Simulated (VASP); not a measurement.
Calculation: PBE GGA with D3 dispersion (Becke-Johnson damping), VASP's PBE PAW potentials (set 64) (plane waves; VASP 6.6.1).

Input for VASP

### INCAR
```
ALGO=Normal
EDIFF=1E-7
ENCUT=520
GGA=PE
ISIF=2
ISMEAR=1
IVDW=12
LASPH=.TRUE.
LCHARG=.FALSE.
LMAXMIX=4
LREAL=.FALSE.
LWAVE=.FALSE.
NELM=100
PREC=Accurate
SIGMA=0.1
SYSTEM=VN
```

POSCAR:
```
VN
1
    0.0000000000     2.0810665133     2.0810665133
    2.0810665133     0.0000000000     2.0810665133
    2.0810665133     2.0810665133     0.0000000000
V N
1 1
Direct
  0.0000000000   0.0000000000   0.0000000000
  0.5000000000   0.5000000000   0.5000000000
```

**KPOINTS**
```
Regular mesh
0
G
  15 15 15
0 0 0
```

POTCAR, in this order: V_sv N (PBE.64 set). Program: vasp_std.

The run wrote:

OUTCAR:
```
 ion  position               nearest neighbor table
   1  0.000  0.000  0.000-   2 2.08   2 2.08   2 2.08   2 2.08   2 2.08   2 2.08
   2  0.500  0.500  0.500-   1 2.08   1 2.08   1 2.08   1 2.08   1 2.08   1 2.08
  LATTYP: Found a face centered cubic cell.
 ALAT       =     4.1621330266
 Subroutine PRICEL returns:
 Original cell was already a primitive cell.
 Subroutine GETGRP returns: Found 48 space group operations
The static configuration has the point symmetry O_h .
The dynamic configuration has the point symmetry O_h .
 Subroutine INISYM returns: Found 48 space group operations
 Subroutine IBZKPT returns following result:
 Found    120 irreducible k-points:

 Following reciprocal coordinates:
            Coordinates               Weight
  0.000000  0.000000  0.000000      1.000000
  0.066667  0.000000  0.000000      8.000000
  0.133333  0.000000  0.000000      8.000000
  0.200000  0.000000  0.000000      8.000000
  0.266667  0.000000  0.000000      8.000000
  0.333333  0.000000  0.000000      8.000000
  0.400000  0.000000  0.000000      8.000000
  0.466667  0.000000  0.000000      8.000000
  0.066667  0.066667  0.000000      6.000000
...
```

### OSZICAR
```
       N       E                     dE             d eps       ncg     rms          rms(c)
DAV:   1     0.147849574420E+03    0.14785E+03   -0.10125E+04  3120   0.157E+03
DAV:   2    -0.165537956674E+02   -0.16440E+03   -0.15893E+03  3390   0.421E+02
DAV:   3    -0.245330486511E+02   -0.79793E+01   -0.78114E+01  3363   0.939E+01
DAV:   4    -0.246672260235E+02   -0.13418E+00   -0.12910E+00  3660   0.113E+01
DAV:   5    -0.246689519621E+02   -0.17259E-02   -0.17240E-02  3409   0.116E+00    0.283E+01
DAV:   6    -0.205746160682E+02    0.40943E+01   -0.33966E+01  3916   0.729E+01    0.104E+01
DAV:   7    -0.194518665440E+02    0.11227E+01   -0.95392E+00  3641   0.382E+01    0.917E+00
DAV:   8    -0.192994876486E+02    0.15238E+00   -0.82675E-01  3368   0.135E+01    0.132E+00
DAV:   9    -0.192873700624E+02    0.12118E-01   -0.39838E-02  3335   0.281E+00    0.400E-01
DAV:  10    -0.192857383794E+02    0.16317E-02   -0.48931E-03  4247   0.950E-01    0.336E-01
DAV:  11    -0.192853894289E+02    0.34895E-03   -0.31535E-03  3150   0.770E-01    0.177E-01
DAV:  12    -0.192853132414E+02    0.76188E-04   -0.22290E-04  3150   0.225E-01    0.583E-02
DAV:  13    -0.192853096925E+02    0.35489E-05   -0.46571E-05  3285   0.819E-02    0.912E-03
DAV:  14    -0.192853092599E+02    0.43261E-06   -0.22608E-06  3170   0.192E-02    0.215E-03
DAV:  15    -0.192853092624E+02   -0.25029E-08   -0.99094E-08  1773   0.410E-03
   1 F= -.20175721E+02 E0= -.20175280E+02  d E =-.132321E-02
```

File OUTCAR:
```
------------------------ aborting loop because EDIFF is reached ----------------------------------------
 Edisp (eV)   -0.89041
  FORCE on cell =-STRESS in cart. coord.  units (eV):
  Direction    XX          YY          ZZ          XY          YZ          ZX
  --------------------------------------------------------------------------------------
  Total      -1.94214    -1.94214    -1.94214    -0.00000    -0.00000     0.00000
  in kB    -172.62447  -172.62447  -172.62447    -0.00000    -0.00000     0.00000
  external pressure =     -172.62 kB  Pullay stress =        0.00 kB
  volume of cell :       18.03
      direct lattice vectors                 reciprocal lattice vectors
     0.000000000  2.081066513  2.081066513    -0.240261422  0.240261422  0.240261422
     2.081066513  0.000000000  2.081066513     0.240261422 -0.240261422  0.240261422
     2.081066513  2.081066513  0.000000000     0.240261422  0.240261422 -0.240261422
  FREE ENERGIE OF THE ION-ELECTRON SYSTEM (eV)
  ---------------------------------------------------
  free  energy   TOTEN  =       -20.1757208905 eV

  energy  without entropy=      -20.1743976779  energy(sigma->0) =      -20.17527982
```
(Selected blocks of OUTCAR.)

The compound is VN in the rock salt structure, which distorts at low temperature. This cell is one point of a volume scan, at 1.06 of the reference volume. The run is not spin-polarised, so no magnetic state was tried. VASP warned that the highest band is occupied, so more bands are needed.
